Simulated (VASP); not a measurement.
The cell holds one BaS (rock salt) (110) slab, with vacuum along c, ions free to move until forces fall under 0.03 eV/Å, no reconstruction beyond this cell, dipole correction on. Ionisation potential and electron affinity count from the cell's own band edges, surface states included.

Given:

```
CELL_PARAMETERS angstrom
      4.56501     0.00000     0.00000
      0.00000     6.45590     0.00000
      0.00000     0.00000    24.28472
ATOMIC_POSITIONS crystal
  Ba 0.00000 0.00000 0.36478
  Ba 0.50000 0.50000 0.44844
  Ba 0.00000 0.00000 0.55156
  Ba 0.50000 0.50000 0.63522
  S  0.50000 0.00000 0.44719
  S  0.00000 0.50000 0.36499
  S  0.50000 0.00000 0.63501
  S  0.00000 0.50000 0.55281
```

All values below come from PBE GGA, VASP's PBE PAW potentials (set 64) (plane waves; VASP). Numerical set-up: 400 eV cut-off, 5×3×1 Γ-centred mesh, Gaussian smearing of 0.050 eV, potentials Ba_sv S.

Slab and bulk use different k-meshes, so the surface energy is good to a few per cent at best.

Q: Predict its surface energy, ionisation potential, electron affinity.

A: 
The surface energy is 0.63 J/m² and the ionisation potential is 3.92 eV. The electron affinity comes out as 1.73 eV.

The cell is a thin slab with vacuum, built from BaS (rock salt): (110) face.
